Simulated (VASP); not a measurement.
# Ca12O11 (a cell with a defect) in VASP: a series of runs

Ca12O11 (a cell with a defect) is run at these levels: PBEsol; tasks: relaxation of the atoms, single point.

Everything below comes from runs of VASP 6.6.1. Logs are shortened: lines on timing, memory, paths and dates and some standing lists are left out, and cuts for length are marked.

## (1) The cell of the first run

The cell holds a defect, 23 atoms: a = 6.742 Å, b = 6.742 Å, c = 10.114 Å, α = 60.00°, β = 60.00°, γ = 60.00°.

## (2) Relaxation of the atoms, PBEsol

INCAR

```
SYSTEM = Ca12O11
ALGO = Normal
EDIFF = 1E-7
EDIFFG = -0.03
ENCUT = 520
GGA = PS
IBRION = 2
ISIF = 2
ISMEAR = -1
ISYM = 0
LASPH = .TRUE.
LCHARG = .FALSE.
LREAL = Auto
LWAVE = .FALSE.
NELECT = 184.0
NELM = 80
NSW = 100
PREC = Accurate
SIGMA = 0.05
```

KPOINTS

```
Automatic mesh
0
Gamma
  1 1 1
  0.25 0.25 0.25
```

POSCAR

```
Ca12O11
1.0
    0.0000000000      4.7676000000      4.7676000000
    4.7676000000      0.0000000000      4.7676000000
    7.1514000000      7.1514000000      0.0000000000
O Ca
11 12
Direct
    0.7499950000      0.2503420000      0.1701290000
    0.7487680000      0.2485560000      0.8338070000
    0.2515510000      0.7447310000      0.1655610000
    0.7526140000      0.2521610000      0.4968040000
    0.2524110000      0.7434160000      0.8344090000
    0.2474640000      0.2498350000      0.5001690000
    0.7529230000      0.7541220000      0.1621170000
    0.7489200000      0.7557500000      0.8281180000
    0.2559600000      0.2511920000      0.1649050000
    0.2500040000      0.2500650000      0.8354280000
    0.7535960000      0.7493790000      0.4999650000
    0.9919500000      0.0021810000      0.0009640000
    0.0005110000      0.0046150000      0.6624270000
    0.5020980000      0.4953110000      0.3365690000
    0.0011800000      0.9984200000      0.3357730000
    0.5041530000      0.4995070000      0.9972600000
    0.5042220000      0.4972710000      0.6690170000
    0.9994260000      0.5011050000      0.9951200000
    0.4996600000      0.9996100000      0.3331080000
    0.0069160000      0.4900120000      0.6666970000
    0.5000260000      0.9965230000      0.0013010000
    0.9973320000      0.4986800000      0.3343040000
    0.4931090000      0.0039220000      0.6696390000
```

Potentials or basis: VASP PAW PBE potentials, release 64 (O, Ca_sv).

The run is started by

```sh
$ cat potpaw_PBE.64/O/POTCAR potpaw_PBE.64/Ca_sv/POTCAR > POTCAR
$ mpirun -np 1 vasp_std > vasp.out
```

OUTCAR:

```text
SYSTEM = Ca12O11
   EDIFF = 1E-7
   EDIFFG = -0.03
   ENCUT = 520
   GGA = PS
   IBRION = 2
   ISIF = 2
   ISMEAR = -1
   ISYM = 0
   LASPH = .TRUE.
   LREAL = Auto
   NELECT = 184.0
   NELM = 80
   NSW = 100
   PREC = Accurate

 ion  position               nearest neighbor table
   1  0.750  0.250  0.170-  14 2.36  15 2.38  18 2.39  19 2.39  12 2.39  16 2.41
   2  0.749  0.249  0.834-  17 2.34  12 2.35  16 2.37  20 2.38  21 2.39  13 2.39
   3  0.252  0.745  0.166-  16 2.37  21 2.39  22 2.39  12 2.42  14 2.42  15 2.43
   4  0.753  0.252  0.497-  14 2.34  22 2.34  15 2.36  13 2.37  17 2.40  23 2.42
   5  0.252  0.743  0.834-  17 2.36  18 2.36  16 2.37  23 2.39  12 2.43  13 2.43
   6  0.247  0.250  0.500-  20 2.34  13 2.35  22 2.38  23 2.38  14 2.38  19 2.39
   7  0.753  0.754  0.162-  12 2.32  21 2.36  19 2.39  22 2.40  18 2.40  14 2.43
   8  0.749  0.756  0.828-  23 2.35  13 2.39  21 2.39  18 2.39  16 2.39  20 2.42
   9  0.256  0.251  0.165-  19 2.37  16 2.37  21 2.38  22 2.39  15 2.42  18 2.44
  10  0.250  0.250  0.835-  18 2.34  23 2.36  20 2.37  21 2.38  17 2.39  12 2.41
  11  0.754  0.749  0.500-  15 2.37  22 2.38  17 2.39  20 2.40  19 2.40  23 2.43
  12  0.992  0.002  0.001-   7 2.32   2 2.35   1 2.39  10 2.41   3 2.42   5 2.43
  13  0.001  0.005  0.662-   6 2.35   4 2.37   8 2.39   2 2.39   5 2.43
  14  0.502  0.495  0.337-   4 2.34   1 2.36   6 2.38   3 2.42   7 2.43
  15  0.001  0.998  0.336-   4 2.36  11 2.37   1 2.38   9 2.42   3 2.43
  16  0.504  0.500  0.997-   5 2.37   2 2.37   9 2.37   3 2.37   8 2.39   1 2.41
  17  0.504  0.497  0.669-   2 2.34   5 2.36  10 2.39  11 2.39   4 2.40
  18  0.999  0.501  0.995-  10 2.34   5 2.36   1 2.39   8 2.39   7 2.40   9 2.44
  19  0.500  1.000  0.333-   9 2.37   6 2.39   1 2.39   7 2.39  11 2.40
  20  0.007  0.490  0.667-   6 2.34  10 2.37   2 2.38  11 2.40   8 2.42
  21  0.500  0.997  0.001-   7 2.36  10 2.38   9 2.38   3 2.39   8 2.39   2 2.39
  22  0.997  0.499  0.334-   4 2.34   6 2.38  11 2.38   3 2.39   9 2.39   7 2.40
  23  0.493  0.004  0.670-   8 2.35  10 2.36   6 2.38   5 2.39   4 2.42  11 2.43

IMPORTANT INFORMATION: All symmetrisations will be switched off!
NOSYMM: (Re-)initialisation of all symmetry stuff for point group C_1.

----------------------------------------------------------------------------------------

                                     Primitive cell

  volume of cell :     325.1028

  direct lattice vectors                    reciprocal lattice vectors
     0.000000000  4.767600000  4.767600000    -0.104874570  0.104874570  0.104874570
     4.767600000  0.000000000  4.767600000     0.104874570 -0.104874570  0.104874570
     7.151400000  7.151400000  0.000000000     0.069916380  0.069916380 -0.069916380

  length of vectors
     6.742404580  6.742404580 10.113606870     0.181648084  0.181648084  0.121098722

  position of ions in fractional coordinates (direct lattice)
     0.749995000  0.250342000  0.170129000
     0.748768000  0.248556000  0.833807000
     0.251551000  0.744731000  0.165561000
     0.752614000  0.252161000  0.496804000
     0.252411000  0.743416000  0.834409000
     0.247464000  0.249835000  0.500169000
[... 15 lines left out ...]
     0.997332000  0.498680000  0.334304000
     0.493109000  0.003922000  0.669639000

  ion indices of the primitive-cell ions
   primitive index   ion index
                 1           1
                 2           2
                 3           3
                 4           4
                 5           5
                 6           6
[... 15 lines left out ...]
                22          22
                23          23

----------------------------------------------------------------------------------------

 KPOINTS: Automatic mesh

Automatic generation of k-mesh.
 Grid dimensions read from file:
 generate k-points for:    1    1    1

 Generating k-lattice:

  Cartesian coordinates                     Fractional coordinates (reciprocal lattice)
    -0.104874570  0.104874570  0.104874570     1.000000000  0.000000000  0.000000000
[... 42 lines left out ...]
   LRPA    =     F    only Hartree local field effects (RPA)
 conjugate gradient relaxation of ions
 non-spin polarized calculation
  energy-cutoff  :      520.00
  volume of cell :      325.10
 maximum number of plane-waves:      8768
 NGX is ok and might be reduce to    50
   NGX = 25   NGY = 25   NGZ = 37

--------------------------------------- Ionic step        1  -------------------------------------------

 number of electron     184.0000008 magnetization

 Free energy of the ion-electron system (eV)
  ---------------------------------------------------
  ext. energy  EPLUGINS =         0.00000000
  ---------------------------------------------------
  free energy    TOTEN  =      -156.48005735 eV

  energy without entropy =     -156.47993767  energy(sigma->0) =     -156.47999751

------------------------ aborting loop because EDIFF is reached ----------------------------------------

  FORCE on cell =-STRESS in cart. coord.  units (eV):
  Direction    XX          YY          ZZ          XY          YZ          ZX
  --------------------------------------------------------------------------------------
  -------------------------------------------------------------------------------------
  Total      -11.7756681    -11.7729645    -11.9513828     -2.2170199      0.0977142      0.6161994
  in kB      -58.0330575    -58.0197336    -58.8990177    -10.9259570      0.4815570      3.0367648
  external PRESSURE =     -58.3172696 kB  Pullay stress =       0.0000000 kB
[... 152 lines left out ...]
  FREE ENERGIE OF THE ION-ELECTRON SYSTEM (eV)
  ---------------------------------------------------
  free  energy   TOTEN  =      -157.7053457363 eV

  energy  without entropy=     -157.7053457290  energy(sigma->0) =     -157.70534573

[... ionic steps 4 to 7 ...]

--------------------------------------- Ionic step        8  -------------------------------------------

 number of electron     184.0000016 magnetization

------------------------ aborting loop because EDIFF is reached ----------------------------------------

  FORCE on cell =-STRESS in cart. coord.  units (eV):
  Direction    XX          YY          ZZ          XY          YZ          ZX
  --------------------------------------------------------------------------------------
  -------------------------------------------------------------------------------------
  Total       -8.1458913     -8.1293599     -8.7202647     -1.7079958      0.2562137      0.2661344
  in kB      -40.1447264    -40.0632563    -42.9753639     -8.4173755      1.2626769      1.3115684
  external PRESSURE =     -41.0611155 kB  Pullay stress =       0.0000000 kB
[... 99 lines left out ...]
  energy  without entropy=     -157.8342676402  energy(sigma->0) =     -157.83426764

--------------------------------------- Ionic step       10  -------------------------------------------

 number of electron     184.0000016 magnetization

 Free energy of the ion-electron system (eV)
  ---------------------------------------------------
  ext. energy  EPLUGINS =         0.00000000
  ---------------------------------------------------
  free energy    TOTEN  =      -157.83497101 eV

  energy without entropy =     -157.83497101  energy(sigma->0) =     -157.83497101

 E-fermi :   3.3556     XC(G=0): -10.5251

 val. band max:        2.2726752195   @ k =   0.2500   0.2500   0.2500
 cond. band min:       4.4245514424   @ k =   0.2500   0.2500   0.2500
 fundamental gap:      2.1518762229
 Fermi energy:         3.3555586594

 k-point     1 :       0.2500    0.2500    0.2500
  band No.  band energies     occupation
      1     -35.1449      2.00000
      2     -35.1224      2.00000
      3     -35.0733      2.00000
      4     -35.0695      2.00000
      5     -35.0633      2.00000
      6     -35.0610      2.00000
[... 96 lines left out ...]
    103       8.3610      0.00000
    104       8.4471      0.00000
 [bands above 104 left out]

------------------------ aborting loop because EDIFF is reached ----------------------------------------

  FORCE on cell =-STRESS in cart. coord.  units (eV):
  Direction    XX          YY          ZZ          XY          YZ          ZX
  --------------------------------------------------------------------------------------
  -------------------------------------------------------------------------------------
  Total       -8.1664622     -8.1601679     -8.7369378     -1.7138577      0.2550821      0.2617184
  in kB      -40.2461046    -40.2150848    -43.0575325     -8.4462639      1.2571003      1.2898052
  external PRESSURE =     -41.1729073 kB  Pullay stress =       0.0000000 kB
[... 38 lines left out ...]
  FREE ENERGIE OF THE ION-ELECTRON SYSTEM (eV)
  ---------------------------------------------------
  free  energy   TOTEN  =      -157.8349710104 eV

  energy  without entropy=     -157.8349710081  energy(sigma->0) =     -157.83497101

 reached required accuracy - stopping structural energy minimisation
```

Wall time 36 min (1 thread of Intel Xeon 8259CL, shared host); peak memory 0.52 GiB.

What came out:

```yaml
Free_energy: -157.8350 eV
Energy_gained_by_relaxing: 58.9 meV/atom
Ionic_steps: 10
Largest_force_after_relaxing: 0.023 eV/Å
```

Forces on the atoms (eV/Å):
```
O   -0.003 -0.005 -0.021
O   -0.001  0.001  0.020
O    0.014  0.014 -0.002
O   -0.014  0.008  0.000
O   -0.013 -0.010  0.000
O    0.009  0.004  0.000
O   -0.010  0.006  0.010
O    0.012 -0.007  0.006
O    0.006 -0.006  0.002
O   -0.004  0.001 -0.003
O    0.003 -0.002 -0.004
Ca  -0.008  0.014 -0.001
Ca   0.002 -0.008 -0.001
Ca  -0.004  0.007 -0.005
Ca   0.008 -0.003 -0.004
Ca   0.013 -0.016  0.004
Ca  -0.006 -0.003 -0.002
Ca   0.001  0.007  0.002
Ca  -0.012 -0.018 -0.006
Ca   0.010  0.005  0.002
Ca  -0.004  0.003  0.004
Ca  -0.006 -0.005  0.001
Ca   0.006  0.010 -0.002
```

The path:
| step | energy change (eV) | largest force (eV/Å) | pressure (GPa) |
| --- | --- | --- | --- |
| 1 | 0.0000 | 2.4074 | -5.83 |
| 2 | -1.1838 | 0.6538 | -4.65 |
| 3 | -1.2253 | 0.6721 | -4.24 |
| 4 | -1.3039 | 0.4136 | -4.20 |
| 5 | -1.3206 | 0.2705 | -4.15 |
| 6 | -1.3446 | 0.1246 | -4.16 |
| 7 | -1.3503 | 0.0990 | -4.15 |
| 8 | -1.3542 | 0.0462 | -4.11 |
| 9 | -1.3542 | 0.0532 | -4.10 |
| 10 | -1.3549 | 0.0225 | -4.12 |

Final structure:
```cif
data_structure
_symmetry_space_group_name_H-M 'P 1'
_symmetry_Int_Tables_number 1
_cell_length_a 6.7424
_cell_length_b 6.7424
_cell_length_c 10.1136
_cell_angle_alpha 60.000
_cell_angle_beta 60.000
_cell_angle_gamma 60.000
_cell_volume 325.10
loop_
_atom_site_label
_atom_site_type_symbol
_atom_site_fract_x
_atom_site_fract_y
_atom_site_fract_z
_atom_site_occupancy
O1 O 0.75162 0.25028 0.16316 1
O2 O 0.74983 0.24848 0.83638 1
O3 O 0.25087 0.74981 0.17248 1
O4 O 0.74990 0.25019 0.49982 1
O5 O 0.25014 0.74925 0.82682 1
O6 O 0.25069 0.24905 0.49959 1
O7 O 0.74172 0.75007 0.17211 1
O8 O 0.75934 0.74842 0.82740 1
O9 O 0.25139 0.24078 0.17198 1
O10 O 0.25014 0.25791 0.82753 1
O11 O 0.75118 0.74948 0.49968 1
Ca1 Ca 0.00609 0.99387 0.99970 1
Ca2 Ca 0.98303 0.01397 0.67947 1
Ca3 Ca 0.51807 0.48505 0.31991 1
Ca4 Ca 0.98626 0.01707 0.31990 1
Ca5 Ca 0.49520 0.50465 0.99979 1
Ca6 Ca 0.51531 0.48199 0.67954 1
Ca7 Ca 0.00448 0.50349 0.99429 1
Ca8 Ca 0.51558 0.01397 0.32127 1
Ca9 Ca 0.98625 0.48452 0.67829 1
Ca10 Ca 0.49642 0.99546 0.00511 1
Ca11 Ca 0.99909 0.49793 0.33504 1
Ca12 Ca 0.50218 0.00101 0.66433 1
```

Caveat: the k points lie up to 1.14 Å⁻¹ apart; the cell carries a net charge on a neutralising background, which shifts energy and pressure; the cell is charged against a uniform background, so pressure and absolute levels hang on convention; the PAW data sets were made with another functional, which shifts forces and pressure a little.

## (3) Single point, PBEsol

INCAR

```
PREC = Accurate ; ENCUT = 520
EDIFF = 1E-6 ; ISMEAR = -1
SIGMA = 0.05 ; LREAL = Auto
LASPH = True ; NELM = 100
ALGO = Normal ; ISIF = 2
LWAVE = False ; LCHARG = False
GGA = PS ; ISYM = 0
NBANDS = 110
```

KPOINTS is that of step 2.

POSCAR

```
Ca12O11
1.0
    0.0000000000      4.7676000000      4.7676000000
    4.7676000000      0.0000000000      4.7676000000
    7.1514000000      7.1514000000      0.0000000000
O Ca
11 12
Direct
    0.7508310000      0.2495700000      0.1658750000
    0.7504830000      0.2492390000      0.8335770000
    0.2511070000      0.7497860000      0.1657280000
    0.7506370000      0.2494160000      0.4997410000
    0.2502190000      0.7490090000      0.8337000000
    0.2505950000      0.2494550000      0.4997390000
    0.7516330000      0.7497560000      0.1648900000
    0.7496360000      0.7491030000      0.8345890000
    0.2509980000      0.2503810000      0.1648720000
    0.2503120000      0.2484390000      0.8346160000
    0.7506520000      0.7493910000      0.4997440000
    0.0026870000      0.9973830000      0.9997120000
    0.9958430000      0.0029140000      0.6719590000
    0.5054870000      0.4959640000      0.3274520000
    0.9969200000      0.0045730000      0.3274040000
    0.4985610000      0.5013880000      0.9997370000
    0.5043390000      0.4943880000      0.6720040000
    0.0021590000      0.5010880000      0.9978420000
    0.5044430000      0.0033180000      0.3299870000
    0.9968370000      0.4954930000      0.6694430000
    0.4990270000      0.9977740000      0.0015630000
    0.9985750000      0.4974710000      0.3354430000
    0.5028100000      0.0014090000      0.6639720000
```

Potentials or basis: VASP PAW PBE potentials, release 64 (O, Ca_sv).

The run is started by

```sh
$ cat potpaw_PBE.64/O/POTCAR potpaw_PBE.64/Ca_sv/POTCAR > POTCAR
$ mpirun -np 1 vasp_std > vasp.out
```

It took 2.6 min on 1 thread of AMD EPYC 7R43 (Zen 3), shared host; peak memory 0.41 GiB.

Results (log left out):

| Property | Result |
| --- | --- |
| Free energy | -148.7504 eV |
| Pressure | 2.6 GPa |
| Largest force | 0.056 eV/Å |

Forces in eV/Å, atoms in the order of the input:
```
O    0.002 -0.004  0.011
O   -0.001  0.002 -0.012
O    0.003 -0.001  0.004
O    0.000 -0.001  0.001
O   -0.002 -0.001 -0.004
O   -0.001  0.002  0.001
O    0.006  0.006  0.004
O   -0.008 -0.007 -0.005
O    0.009  0.004  0.004
O   -0.009 -0.008 -0.006
O    0.001 -0.001  0.001
Ca   0.004 -0.005  0.000
Ca  -0.020  0.009  0.010
Ca   0.021 -0.008 -0.013
Ca  -0.014  0.030 -0.013
Ca  -0.005  0.005  0.003
Ca   0.012 -0.026  0.011
Ca  -0.005  0.000  0.000
Ca  -0.013 -0.011 -0.051
Ca   0.013  0.012  0.053
Ca   0.005  0.004  0.003
Ca  -0.015 -0.012 -0.005
Ca   0.014  0.011  0.001
```

Stress tensor (GPa, compression positive):
```
 2.78 -0.59  0.06
-0.59  2.79  0.06
 0.06  0.06  2.38
```

Levels at points of the mesh, in eV from the Fermi level:
| k point | band 89 | band 90 | band 91 | band 92 | band 93 | band 94 | band 95 | band 96 | band 97 | band 98 |
| --- | --- | --- | --- | --- | --- | --- | --- | --- | --- | --- |
| (0.25, 0.25, 0.25) | -3.93 | -3.91 | -3.62 | -3.56 | -0.49 | 0.49 | 1.06 | 1.29 | 1.48 | 1.56 |

Caveat: the k points lie up to 1.14 Å⁻¹ apart; the PAW data sets were made with another functional, which shifts forces and pressure a little.

## (4) Single point, PBEsol

INCAR

```
SYSTEM = Ca12O11
ALGO = Normal
EDIFF = 1E-6
ENCUT = 520
GGA = PS
ISIF = 2
ISMEAR = -1
ISYM = 0
LASPH = .TRUE.
LCHARG = .TRUE.
LELF = .TRUE.
LREAL = Auto
LVHAR = .TRUE.
LWAVE = .FALSE.
NBANDS = 110
NELECT = 184.0
NELM = 80
PREC = Accurate
SIGMA = 0.05
```

KPOINTS is that of step 3.

POSCAR

```
Ca12O11
1.0
    0.0000000000      4.7676000000      4.7676000000
    4.7676000000      0.0000000000      4.7676000000
    7.1514000000      7.1514000000      0.0000000000
O Ca
11 12
Direct
    0.7510610000      0.2497280000      0.1633940000
    0.7501830000      0.2490930000      0.8360550000
    0.2509470000      0.7498870000      0.1729160000
    0.7505360000      0.2495490000      0.4997320000
    0.2503090000      0.7490180000      0.8264560000
    0.2506670000      0.2493800000      0.4997370000
    0.7423840000      0.7497150000      0.1718940000
    0.7589090000      0.7492120000      0.8275660000
    0.2509520000      0.2412240000      0.1718900000
    0.2503110000      0.2576370000      0.8275930000
    0.7507950000      0.7494570000      0.4997150000
    0.0065940000      0.9933850000      0.9997480000
    0.9827050000      0.0144210000      0.6796920000
    0.5185720000      0.4844040000      0.3197140000
    0.9858240000      0.0171990000      0.3198110000
    0.4947110000      0.5053340000      0.9997000000
    0.5154740000      0.4816090000      0.6796450000
    0.0045960000      0.5033890000      0.9941600000
    0.5155210000      0.0141770000      0.3207160000
    0.9858350000      0.4845690000      0.6787280000
    0.4966060000      0.9954880000      0.0052830000
    0.9990440000      0.4978100000      0.3352870000
    0.5022550000      0.0010190000      0.6641580000
```

The run is started by

```sh
$ cat potpaw_PBE.64/O/POTCAR potpaw_PBE.64/Ca_sv/POTCAR > POTCAR
$ mpirun -np 1 vasp_std > vasp.out
```

Run time: 3.2 min. Hardware: 1 thread of AMD EPYC 7R43 (Zen 3), shared host; peak memory 0.41 GiB.

The run converged. Its results:

| Property | Result |
| --- | --- |
| Free energy | -157.8350 eV |
| Largest force | 0.050 eV/Å |

Forces in eV/Å, atoms in the order of the input:
```
O   -0.026 -0.025  0.020
O    0.025  0.024 -0.019
O   -0.008 -0.004  0.002
O   -0.002  0.001  0.000
O    0.008  0.005 -0.002
O    0.000 -0.001  0.000
O   -0.002 -0.003  0.012
O    0.000  0.003 -0.016
O   -0.004 -0.002  0.012
O    0.003  0.003 -0.013
O    0.001 -0.001 -0.003
Ca   0.001 -0.001  0.002
Ca  -0.042 -0.008  0.006
Ca   0.044  0.009 -0.006
Ca   0.010  0.034 -0.006
Ca   0.001  0.000  0.001
Ca  -0.009 -0.036  0.008
Ca   0.007  0.008 -0.002
Ca   0.007  0.006 -0.049
Ca  -0.004 -0.006  0.050
Ca  -0.009 -0.007  0.003
Ca  -0.004 -0.003  0.001
Ca   0.004  0.004 -0.001
```

Levels at points of the mesh, in eV from the Fermi level:
```tsv
k point	band 90	band 91	band 92	band 93	band 94	band 95
(0.25, 0.25, 0.25)	-1.49	-1.17	-1.09	1.08	2.84	3.31
```

Caveat: the k points lie up to 1.14 Å⁻¹ apart; the cell carries a net charge on a neutralising background, which shifts energy and pressure; the cell is charged against a uniform background, so pressure and absolute levels hang on convention; the PAW data sets were made with another functional, which shifts forces and pressure a little.
